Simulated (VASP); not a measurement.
Input:

```xyz
3
Lattice="0.0000 2.4535 2.4535 2.4535 0.0000 2.4535 2.4535 2.4535 0.0000" Properties=species:S:1:pos:R:3 pbc="T T T"
Zr     0.0000     0.0000     0.0000
O      1.2267     1.2267     1.2267
O      3.6802     3.6802     3.6802
```

Computed with PBEsol GGA, VASP's PBE PAW potentials (set 64) (plane waves; VASP 6.6.1). Settings: 620 eV cut-off, 8×8×8 Γ-centred mesh, Gaussian smearing of 0.050 eV, potentials Zr_sv O.

Energy and stress use the plane-wave basis of the starting cell.

**Question.** The ions, cell shape and volume at an external pressure of 45.0 GPa are relaxed. Give the cell that the relaxation ends in.

**Answer.** 
```xyz
3
Lattice="0.0000 2.4228 2.4228 2.4228 0.0000 2.4228 2.4228 2.4228 0.0000" Properties=species:S:1:pos:R:3 pbc="T T T"
Zr     2.4228     4.8456     2.4228
O      1.2114     1.2114     1.2114
O      3.6342     3.6342     3.6342
```
Space group Fm-3m (225), at a tolerance of 0.03 Å.

**Question.** How do energy and volume change from the first to the last step?

**Answer.** The energy (σ→0) changes by +84.5 meV/atom and the volume by -3.7 %, in 4 ionic steps.

| step | E(σ→0) (eV) | max force (eV/Å) | pressure (GPa) | volume (Å³) |
|---|---|---|---|---|
| 1 | -29.6684 | 0.000 | 29.74 | 29.54 |
| 2 | -28.2324 | 0.000 | 97.56 | 25.71 |
| 3 | -29.4253 | 0.000 | 44.37 | 28.48 |
| 4 | -29.4147 | 0.000 | 44.93 | 28.44 |

The compound is ZrO2 in the fluorite structure, the high-temperature cubic form, which at ambient pressure is unstable at 0 K; the monoclinic form is the stable one there, and denser orthorhombic forms replace it at high pressure. This run relaxes the cubic form under an external pressure of 45 GPa. Symmetry was kept, so distortions that lower it aren't found.
